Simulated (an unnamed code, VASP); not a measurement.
# Cross-check of Zr2CO2 (Zr2CO2 MXene, 4 layers) between VASP and the unnamed code

One calculation is typed for both programs; each brings its own data sets. How far apart do they land? The cell is taken from a series of runs on this material, whose earlier steps may have relaxed, scaled, displaced or heated it; both programs get it as it stands.

Method: plane waves, with VASP 6.6.1 beside it; PBE with D3(BJ), in the unnamed code.

**1. Set-up**

The cell holds 80 atoms: 16 C, 32 Zr and 32 O. Its edges and angles: a = 6.752 Å, b = 6.752 Å, c = 40.780 Å, α = 90.0°, β = 90.0°, γ = 120.0°. It derives from Zr2CO2 (Zr2CO2 MXene). As first built, before any earlier steps moved the atoms or strained the cell (in the runner's words): 4 layers of Zr2CO2 MXene (a = 3.31 A), 2 x 2 cells, biaxial strain +2 %, every second layer slid by 0.000 of a1 + 2 a2; facing atoms 2.84, 2.72, 2.82 A apart;. Vacuum lies along c.

**2. VASP: single point, PBE with D3(BJ)**

A single point takes one fixed geometry, so differences don't come from the geometry; what else differs is listed under the comparison.

Lines of VASP's logs that name or quote its potential files are left out.

File INCAR:

```
SYSTEM = Zr2CO2
PREC = Accurate
ENCUT = 520
EDIFF = 1E-06
NELM = 120
ISMEAR = -1
SIGMA = 0.05
LREAL = Auto
ALGO = Normal
GGA = PE
IVDW = 12
NBANDS = 376
LASPH = .TRUE.
LORBIT = 11
LWAVE = .FALSE.
LCHARG = .FALSE.
ISIF = 2
GGA_COMPAT = .FALSE.
EFERMI = MIDGAP
KPAR = 4
```

File POSCAR:

```
Zr2CO2
1.0
    6.7524000000      0.0000000000      0.0000000000
   -3.3762000000      5.8477500000      0.0000000000
    0.0000000000      0.0000000000     40.7800000000
C Zr O
16 32 32
Direct
    0.0003625000      0.0003450000      0.2799700000
    0.0003625000      0.5003450000      0.2799700000
    0.5003625000      0.0003450000      0.2799700000
    0.5003625000      0.5003450000      0.2799700000
    0.0003550000      0.0003412500      0.4267200000
    0.0003550000      0.5003412500      0.4267200000
    0.5003550000      0.0003412500      0.4267200000
    0.5003550000      0.5003412500      0.4267200000
    0.0004175000      0.0003725000      0.5733825000
    0.0004175000      0.5003725000      0.5733825000
    0.5004175000      0.0003725000      0.5733825000
    0.5004175000      0.5003725000      0.5733825000
    0.0004150000      0.0003712500      0.7127800000
    0.0004150000      0.5003712500      0.7127800000
    0.5004150000      0.0003712500      0.7127800000
    0.5004150000      0.5003712500      0.7127800000
    0.1670150000      0.3336712500      0.3138400000
    0.3336725000      0.1670000000      0.2460800000
    0.1670150000      0.8336712500      0.3138400000
    0.3336725000      0.6670000000      0.2460800000
    0.6670150000      0.3336712500      0.3138400000
    0.8336725000      0.1670000000      0.2460800000
    0.6670150000      0.8336712500      0.3138400000
    0.8336725000      0.6670000000      0.2460800000
    0.1670450000      0.3336862500      0.4605650000
    0.3337050000      0.1670162500      0.3928700000
    0.1670450000      0.8336862500      0.4605650000
    0.3337050000      0.6670162500      0.3928700000
    0.6670450000      0.3336862500      0.4605650000
    0.8337050000      0.1670162500      0.3928700000
    0.6670450000      0.8336862500      0.4605650000
    0.8337050000      0.6670162500      0.3928700000
    0.1670600000      0.3336937500      0.6072300000
    0.3337100000      0.1670187500      0.5395400000
    0.1670600000      0.8336937500      0.6072300000
    0.3337100000      0.6670187500      0.5395400000
    0.6670600000      0.3336937500      0.6072300000
    0.8337100000      0.1670187500      0.5395400000
    0.6670600000      0.8336937500      0.6072300000
    0.8337100000      0.6670187500      0.5395400000
    0.1670925000      0.3337100000      0.7466600000
    0.3337500000      0.1670387500      0.6789100000
    0.1670925000      0.8337100000      0.7466600000
    0.3337500000      0.6670387500      0.6789100000
    0.6670925000      0.3337100000      0.7466600000
    0.8337500000      0.1670387500      0.6789100000
    0.6670925000      0.8337100000      0.7466600000
    0.8337500000      0.6670387500      0.6789100000
    0.3336900000      0.1670087500      0.3340400000
    0.1670175000      0.3336725000      0.2244825000
    0.3336900000      0.6670087500      0.3340400000
    0.1670175000      0.8336725000      0.2244825000
    0.8336900000      0.1670087500      0.3340400000
    0.6670175000      0.3336725000      0.2244825000
    0.8336900000      0.6670087500      0.3340400000
    0.6670175000      0.8336725000      0.2244825000
    0.3337125000      0.1670200000      0.4807500000
    0.1670275000      0.3336775000      0.3726800000
    0.3337125000      0.6670200000      0.4807500000
    0.1670275000      0.8336775000      0.3726800000
    0.8337125000      0.1670200000      0.4807500000
    0.6670275000      0.3336775000      0.3726800000
    0.8337125000      0.6670200000      0.4807500000
    0.6670275000      0.8336775000      0.3726800000
    0.3337400000      0.1670337500      0.6274300000
    0.1670550000      0.3336912500      0.5193500000
    0.3337400000      0.6670337500      0.6274300000
    0.1670550000      0.8336912500      0.5193500000
    0.8337400000      0.1670337500      0.6274300000
    0.6670550000      0.3336912500      0.5193500000
    0.8337400000      0.6670337500      0.6274300000
    0.6670550000      0.8336912500      0.5193500000
    0.3337550000      0.1670412500      0.7682600000
    0.1670800000      0.3337037500      0.6587000000
    0.3337550000      0.6670412500      0.7682600000
    0.1670800000      0.8337037500      0.6587000000
    0.8337550000      0.1670412500      0.7682600000
    0.6670800000      0.3337037500      0.6587000000
    0.8337550000      0.6670412500      0.7682600000
    0.6670800000      0.8337037500      0.6587000000
```

File KPOINTS:

```
Automatic mesh
0
Gamma
3 3 1
0 0 0
```

PAW data sets: C, Zr_sv and O (PBE family, release 64).

Launch:

```sh
> mpirun -np 8 vasp_std
```

Numbers of over 12 decimals in the logs are rounded to 6 here.

Log:

```text
[banner, memory and clock lines left out]
running    8 mpi-ranks, on    1 nodes
[...]
|                                                                             |
|           W    W    AA    RRRRR   N    N  II  N    N   GGGG   !!!           |
|           W    W   A  A   R    R  NN   N  II  NN   N  G    G  !!!           |
|           W    W  A    A  R    R  N N  N  II  N N  N  G       !!!           |
|           W WW W  AAAAAA  RRRRR   N  N N  II  N  N N  G  GGG   !            |
|           WW  WW  A    A  R   R   N   NN  II  N   NN  G    G                |
|           W    W  A    A  R    R  N    N  II  N    N   GGGG   !!!           |
|                                                                             |
|     For optimal performance we recommend to set                             |
|       NCORE = 2 up to number-of-cores-per-socket                            |
|     NCORE specifies how many cores store one orbital (NPAR=cpu/NCORE).      |
|     This setting can greatly improve the performance of VASP for DFT.       |
|     The default, NCORE=1 might be grossly inefficient on modern             |
|     multi-core architectures or massively parallel machines. Do your        |
|     Unfortunately you need to use the default for GW and RPA                |
|     calculations (for HF NCORE is supported but not extensively tested      |
|     yet).                                                                   |
|                                                                             |

 LDA part: xc-table for (Slater+PW92), standard interpolation
 POSCAR, INCAR and KPOINTS ok, starting setup
[...]
entering main loop
       N       E                     dE             d eps       ncg     rms          rms(c)
DAV:   1     0.757655072966E+04    0.75766E+04   -0.33932E+05  3072   0.164E+03
DAV:   2    -0.187975880716E+02   -0.75953E+04   -0.73554E+04  3544   0.489E+02
DAV:   3    -0.824204479751E+03   -0.80541E+03   -0.79719E+03  3896   0.145E+02
DAV:   4    -0.903761101300E+03   -0.79557E+02   -0.79468E+02  5304   0.379E+01
[...]
DAV:  27    -0.756269783211E+03   -0.30219E-05   -0.44962E-08  1976   0.284E-04    0.130E-04
DAV:  28    -0.756269784265E+03   -0.10532E-05    0.22429E-09  1848   0.186E-04    0.698E-05
DAV:  29    -0.756269784526E+03   -0.26164E-06    0.23148E-08  1840   0.115E-04
   1 F= -.77956588E+03 E0= -.77956575E+03  d E =-.266932E-03
```

Parts of OUTCAR (step 2):

```text
  FREE ENERGIE OF THE ION-ELECTRON SYSTEM (eV)
  ---------------------------------------------------
  free  energy   TOTEN  =      -779.5658819057 eV

  energy  without entropy=     -779.5656149735  energy(sigma->0) =     -779.56574844
```

**3. The unnamed code: single point, PBE with D3(BJ)**

The unnamed code runs on its default PAW (the set named soft_2) files.

The same cell, functional, mesh and smearing now go to the unnamed code, which takes its cutoff from its data sets.

File input.yaml:

```yaml
crystal:
  lattice:
    - [6.7524, 0.0, 0.0]
    - [-3.3762, 5.84775, 0.0]
    - [0.0, 0.0, 40.78]
  atoms:
    - { symbol: C, position: [0.00035, 0.00033, 0.27997] }
    - { symbol: Zr, position: [0.16701, 0.33366, 0.31384] }
    - { symbol: Zr, position: [0.33368, 0.16698, 0.24608] }
    - { symbol: O, position: [0.33369, 0.16699, 0.33404] }
    - { symbol: O, position: [0.16702, 0.33367, 0.22448] }
    - { symbol: C, position: [0.00036, 0.50034, 0.27997] }
    - { symbol: Zr, position: [0.16701, 0.83365, 0.31384] }
    - { symbol: Zr, position: [0.33367, 0.66697, 0.24608] }
    - { symbol: O, position: [0.33369, 0.667, 0.33404] }
    - { symbol: O, position: [0.16702, 0.83367, 0.22449] }
    - { symbol: C, position: [0.50038, 0.00036, 0.27997] }
    - { symbol: Zr, position: [0.66701, 0.33365, 0.31384] }
    - { symbol: Zr, position: [0.83366, 0.16698, 0.24608] }
    - { symbol: O, position: [0.83369, 0.16701, 0.33404] }
    - { symbol: O, position: [0.66701, 0.33367, 0.22448] }
    - { symbol: C, position: [0.50036, 0.50035, 0.27997] }
    - { symbol: Zr, position: [0.66703, 0.83366, 0.31384] }
    - { symbol: Zr, position: [0.83368, 0.66699, 0.24608] }
    - { symbol: O, position: [0.83369, 0.667, 0.33404] }
    - { symbol: O, position: [0.66702, 0.83367, 0.22448] }
    - { symbol: C, position: [0.00036, 0.00033, 0.42672] }
    - { symbol: Zr, position: [0.16704, 0.33367, 0.46056] }
    - { symbol: Zr, position: [0.33371, 0.167, 0.39287] }
    - { symbol: O, position: [0.33372, 0.167, 0.48075] }
    - { symbol: O, position: [0.16704, 0.33367, 0.37268] }
    - { symbol: C, position: [0.00034, 0.5003, 0.42672] }
    - { symbol: Zr, position: [0.16705, 0.8337, 0.46057] }
    - { symbol: Zr, position: [0.3337, 0.66701, 0.39287] }
    - { symbol: O, position: [0.3337, 0.66701, 0.48075] }
    - { symbol: O, position: [0.16702, 0.83366, 0.37268] }
    - { symbol: C, position: [0.50035, 0.00033, 0.42672] }
    - { symbol: Zr, position: [0.66706, 0.33368, 0.46056] }
    - { symbol: Zr, position: [0.83372, 0.16702, 0.39287] }
    - { symbol: O, position: [0.83371, 0.16701, 0.48075] }
    - { symbol: O, position: [0.66703, 0.33367, 0.37268] }
    - { symbol: C, position: [0.50037, 0.50035, 0.42672] }
    - { symbol: Zr, position: [0.66703, 0.83367, 0.46057] }
    - { symbol: Zr, position: [0.83369, 0.66701, 0.39287] }
    - { symbol: O, position: [0.83372, 0.667, 0.48075] }
    - { symbol: O, position: [0.66702, 0.83367, 0.37268] }
    - { symbol: C, position: [0.00041, 0.00035, 0.57338] }
    - { symbol: Zr, position: [0.16706, 0.33369, 0.60723] }
    - { symbol: Zr, position: [0.33371, 0.16701, 0.53954] }
    - { symbol: O, position: [0.33373, 0.16701, 0.62743] }
    - { symbol: O, position: [0.16707, 0.33368, 0.51935] }
    - { symbol: C, position: [0.00042, 0.50034, 0.57338] }
    - { symbol: Zr, position: [0.16706, 0.83368, 0.60723] }
    - { symbol: Zr, position: [0.33371, 0.66702, 0.53954] }
    - { symbol: O, position: [0.33373, 0.66702, 0.62743] }
    - { symbol: O, position: [0.16705, 0.83368, 0.51935] }
    - { symbol: C, position: [0.50042, 0.00035, 0.57338] }
    - { symbol: Zr, position: [0.66706, 0.33368, 0.60723] }
    - { symbol: Zr, position: [0.83371, 0.16701, 0.53954] }
    - { symbol: O, position: [0.83375, 0.16703, 0.62743] }
    - { symbol: O, position: [0.66705, 0.33369, 0.51935] }
    - { symbol: C, position: [0.50042, 0.50037, 0.57339] }
    - { symbol: Zr, position: [0.66706, 0.83368, 0.60723] }
    - { symbol: Zr, position: [0.83371, 0.66701, 0.53954] }
    - { symbol: O, position: [0.83375, 0.66702, 0.62743] }
    - { symbol: O, position: [0.66705, 0.83367, 0.51935] }
    - { symbol: C, position: [0.0004, 0.00031, 0.71278] }
    - { symbol: Zr, position: [0.16711, 0.33374, 0.74666] }
    - { symbol: Zr, position: [0.33375, 0.16704, 0.67891] }
    - { symbol: O, position: [0.33375, 0.16703, 0.76826] }
    - { symbol: O, position: [0.16708, 0.33368, 0.6587] }
    - { symbol: C, position: [0.00042, 0.50037, 0.71278] }
    - { symbol: Zr, position: [0.16707, 0.83371, 0.74666] }
    - { symbol: Zr, position: [0.33375, 0.66703, 0.67891] }
    - { symbol: O, position: [0.33375, 0.66703, 0.76826] }
    - { symbol: O, position: [0.16709, 0.8337, 0.6587] }
    - { symbol: C, position: [0.50043, 0.00035, 0.71278] }
    - { symbol: Zr, position: [0.6671, 0.33371, 0.74666] }
    - { symbol: Zr, position: [0.83374, 0.16704, 0.67891] }
    - { symbol: O, position: [0.83376, 0.16703, 0.76826] }
    - { symbol: O, position: [0.66707, 0.33369, 0.6587] }
    - { symbol: C, position: [0.50041, 0.50036, 0.71278] }
    - { symbol: Zr, position: [0.66709, 0.83372, 0.74666] }
    - { symbol: Zr, position: [0.83376, 0.66705, 0.67891] }
    - { symbol: O, position: [0.83376, 0.66703, 0.76826] }
    - { symbol: O, position: [0.66708, 0.8337, 0.6587] }
kpoints:
  mp_grid: { grid: [3, 3, 1] }
hamiltonian:
  xc: pbe
  dispersion: d3bj
scf:
  occupations: { method: fermi_dirac, width: 0.05 }
output:
  forces: true
  eigenvalues: true
```

Launch:

```sh
> dft run input.yaml --threads 4 --pin off --max-ram 15872MiB --backend cpu --events-out ev --progress --plain --runs-dir out
```

Log:

```text
Engine: dft, aarch64-unknown-linux-gnu
Pseudopotentials: kind: paw
Pseudopotential: C, paw, valence charge 4, recommended cutoff 420 eV (normal), C.paw
Pseudopotential: Zr, paw, valence charge 12, recommended cutoff 420 eV (normal), Zr.paw
Pseudopotential: O, paw, valence charge 6, recommended cutoff 420 eV (normal), O.paw
Functional definition: PBE
  parameter kappa = 0.804
  parameter beta = 0.066725
  exchange = pbe_x(kappa = kappa, mu = beta*pi^2/3)
  correlation = pbe_c(beta = beta)
Crystal: 80 atoms, lattice volume = 1610.253 Å³
Basis set: ecut = 420 eV, 31517 PW (Γ), exchange–correlation on 96×96×576 points (8 copies of the dense FFT grid, shifted against one another)
Bands: 400, of which v1, the nominal top of the filled ones, is band 320 counted from 1 (319 counted from 0)
Symmetry: 1 space group operations
Space group: P1 (ITA 1), of the structure as read, at distance tolerance 1.2e-4 Å
k-points: 5 of 9 (time reversal used)
Non-local potential: C, projectors of the file, l = 0: 2, l = 1: 2, l = 2: 1
Non-local potential: Zr, projectors of the file, l = 0: 3, l = 1: 2, l = 2: 2, l = 3: 2
Non-local potential: O, projectors of the file, l = 0: 2, l = 1: 2, l = 2: 1
PAW form: soft (Blöchl's): semilocal exchange-correlation on the pseudo side does not see the compensation charge
PAW one-centre angular grid: C, 110 points (default); XC on 64 Gauss nodes
PAW one-centre angular grid: Zr, 590 points (default); XC on 64 Gauss nodes
PAW one-centre angular grid: O, 110 points (default); XC on 64 Gauss nodes
Initial density: superposition of atomic densities (neutral atoms: chi_scale 0, normalization atom), corrected by the library's trained network
Initial wavefunctions: pseudopotential atomic-orbital guess
Functional: x = pbe(κ = 0.804, μ = 0.219515), c = pbe(β = 0.066725)
SCF iter   1: F=—  HF=-156176.290928 eV  |F-HF|=—  |Δ(HF+E_count)|=         —  Δρ=4.67e-3  dr2=8.83e-1  ethr=1.77e-3  ⟨swp⟩=6.4  Hψ=7918  notcnv=0  defer=154
preconditioner: auto → Resta (q_TF=auto, 2.339 Å⁻¹)  ε∞=2.8  [insulator: Δε(μ)=0.741 eV  Ē_g=16.580 eV  σ=0.050 eV  W_gap=1.00  n_scr=384 (ndim 8)  ℏωp=22.2 eV  f_vac=0.401  D(μ)=0.01/eV (n_scr^D=0)  ε∞_Penn≈2.8  vacuum switching on, ρ_ref=2.0e-2 e/Å³]
SCF iter   2: F=—  HF=-156176.252492 eV  |F-HF|=—  |Δ(HF+E_count)|=   3.84e-2  Δρ=2.91e-3  dr2=5.73e-1  ethr=1.38e-4  ⟨swp⟩=2.0  Hψ=3200  notcnv=0  defer=300
SCF iter   3: F=—  HF=-156176.201507 eV  |F-HF|=—  |Δ(HF+E_count)|=   5.10e-2  Δρ=1.48e-3  dr2=4.76e-2  ethr=8.96e-5  ⟨swp⟩=3.4  Hψ=2235  notcnv=0  defer=155
automatic band count: iteration 3 solves 371 bands in place of 400: the levels show a gap, and the empty bands left out lie too high to hold charge; the band table lists the bands solved (type scf.n_extra_bands for more)
SCF iter   4: F=—  HF=-156176.201643 eV  |F-HF|=—  |Δ(HF+E_count)|=   1.36e-4  Δρ=7.14e-4  dr2=1.06e-2  ethr=7.43e-6  ⟨swp⟩=2.0  Hψ=2943  notcnv=0  defer=155
SCF iter   5: F=—  HF=-156176.202649 eV  |F-HF|=—  |Δ(HF+E_count)|=   1.01e-3  Δρ=2.03e-4  dr2=1.20e-3  ethr=1.66e-6  ⟨swp⟩=2.2  Hψ=2500  notcnv=0  defer=155
SCF iter   6: F=—  HF=-156176.202650 eV  |F-HF|=—  |Δ(HF+E_count)|=   7.66e-7  Δρ=9.81e-5  dr2=2.36e-4  ethr=1.88e-7  ⟨swp⟩=3.4  Hψ=3073  notcnv=0  defer=155
SCF iter   7: F=—  HF=-156176.202643 eV  |F-HF|=—  |Δ(HF+E_count)|=   7.66e-6  Δρ=5.45e-5  dr2=4.39e-5  ethr=3.68e-8  ⟨swp⟩=2.4  Hψ=3074  notcnv=0  defer=155
SCF iter   8: F=—  HF=-156176.202717 eV  |F-HF|=—  |Δ(HF+E_count)|=   7.41e-5  Δρ=2.00e-5  dr2=3.52e-6  ethr=6.86e-9  ⟨swp⟩=2.4  Hψ=3156  notcnv=0  defer=155
SCF iter   9: F=—  HF=-156176.202719 eV  |F-HF|=—  |Δ(HF+E_count)|=   2.55e-6  Δρ=8.79e-6  dr2=2.17e-6  ethr=5.50e-10  ⟨swp⟩=3.0  Hψ=3455  notcnv=0  defer=155
SCF iter  10: F=—  HF=-156176.202719 eV  |F-HF|=—  |Δ(HF+E_count)|=   1.83e-7  Δρ=4.41e-6  dr2=9.60e-7  ethr=3.39e-10  ⟨swp⟩=2.4  Hψ=2547  notcnv=0  defer=155
SCF iter  11: F=-156176.202719 eV  HF=-156176.202719 eV  |F-HF|=1.27e-8  |Δ(HF+E_count)|=   3.22e-8  Δρ=1.67e-6  dr2=4.47e-8  ethr=1.56e-11  ⟨swp⟩=12.4  Hψ=8720  notcnv=0
SCF 1 converged in 11 iterations: F = -156176.202719 eV  dr2 = 4.47e-8
  greatest PAW one-centre occupation: 0.995 electrons in one spin orbital (limit 2), on the Zr atom at site 46 (counted from 0), in its partial waves of l = 0
SCF converged after 11 iterations
Free energy (F): -156176.202719 eV
Harris-Foulkes:  -156176.202719 eV  (|F-HF|=1.27e-8)
Internal energy: -156176.202461 eV  (E = F + TS)
E sigma→0 (E₀):  -156176.202590 eV
Entropy (-TS):   -0.000259 eV (-0.003 meV/atom)
Fermi energy:    6.537488 eV
--- Per-component energies (eV) ---
  E_band       = -6887.584699
  E_kinetic    = 17797.897576
  E_local      = -1165547.451296  (includes V_loc(G=0)·N_el)
  E_nonlocal   = 4408.262805
  E_hartree    = 575198.078923
  E_xc         = -8377.776373
  E_vxc        = -10174.113461  (∫ρ·V_xc dr)
[...]
k-point 2: bands = [... 316 lower, 5.4138, 5.5015, 5.5274, 5.6469, 7.2036, 7.3994, 7.5766, 7.6691, ... 47 higher]
  k-point 4: bands = [... 316 lower, 5.4138, 5.5014, 5.5274, 5.6469, 7.2036, 7.3994, 7.5766, 7.6691, ... 47 higher]
```

It took 3.4 min on 4 threads of Arm Neoverse V1, shared host; peak memory 10 GiB.

In the SCF lines HF is the Harris–Foulkes energy and dr2 the Hartree energy of the density residual, in eV; the loop may stop once dr2 is under the threshold and the program's other checks hold. Hψ counts applications of the Hamiltonian.

**4. Differences**

Known differences besides the potentials themselves: the cutoff is 420 eV in the unnamed code and 520 eV in VASP (PREC = Accurate, projectors in real space). Total energies have different zeros and are not compared.

The two programs side by side:

```tsv
quantity	unnamed code	VASP	difference
gap on the k mesh (eV)	0.789	0.786	+0.004
```

Forces on 7 of the 80 atoms, those with the largest forces and the largest differences (eV/Å; atoms numbered as in POSCAR):

```tsv
atom	unnamed code x, y, z	VASP x, y, z
Zr33	0.002, 0.000, -1.672	0.000, 0.000, -1.712
Zr35	0.000, 0.001, -1.672	0.000, 0.000, -1.712
Zr37	0.000, 0.001, -1.672	0.000, 0.000, -1.712
Zr39	0.001, 0.000, -1.672	0.000, 0.000, -1.712
Zr42	0.000, -0.001, 1.658	0.000, 0.000, 1.694
Zr44	0.000, 0.000, 1.658	0.000, 0.000, 1.694
Zr48	0.000, -0.001, 1.658	0.000, 0.000, 1.694
```

The forces differ by 11 meV/Å r.m.s., which is 2.5 % of the r.m.s. force of 0.436 eV/Å (both taken over all components). A gap on the mesh is an upper bound, since the band edges may lie between its points. Where the cell holds vacuum, a pressure given here is an average over it and none of the material.

**5. Results**

```yaml
r_m_s_force_difference_single_point_pbe_with_d3_bj: 2.5 % of the r.m.s. force
```

What this shows: The r.m.s. force difference is 2.5 % of the r.m.s. force (single point, PBE with D3(BJ)), within the 3 % picked in this series as the mark of a large difference. How closely two codes agree says nothing of how well the functional describes the real material.

[Lines on the potential files, build, host, timing and source positions are cut from VASP's logs without a mark.]

[Logs are printed without paths, hosts, clocks, repeated set-up lines and the standing remarks that a program may print on its own settings, such as how far it seeks lower states.]

[Hosts, paths, dates, database ids (printed as entryN), source tags and the programs' standing remarks are cut or masked in the printed files.]

[VASP runs that did not converge can be left out without a line of their own.]
